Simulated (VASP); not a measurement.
Bulk AlP (zinc blende), without vacuum, strained as in a (001) film: uniaxial strain along an in-plane face diagonal of the cubic cell, the in-plane axis perpendicular to it held at its unstrained length, normal axis and ions relaxed with PBEsol. Gaps from mBJ in VASP (PAW), over mesh and path in the strained cell's folded zone.

| strain (%) | gap (eV) |
|---|---|
| -1 | 2.349 |
| +1 | 2.314 |

### Question
Take the line through the two rows and predict the gap at +2 %.

### Answer
The slope is -0.018 eV per cent, which gives 2.332 + (-0.018)(+2) = 2.30 eV. The run gave 2.24 eV, -0.06 eV from the line, so the dependence isn't linear over this range; another valley or band may have taken over.

The compound is AlP in the zinc blende structure.
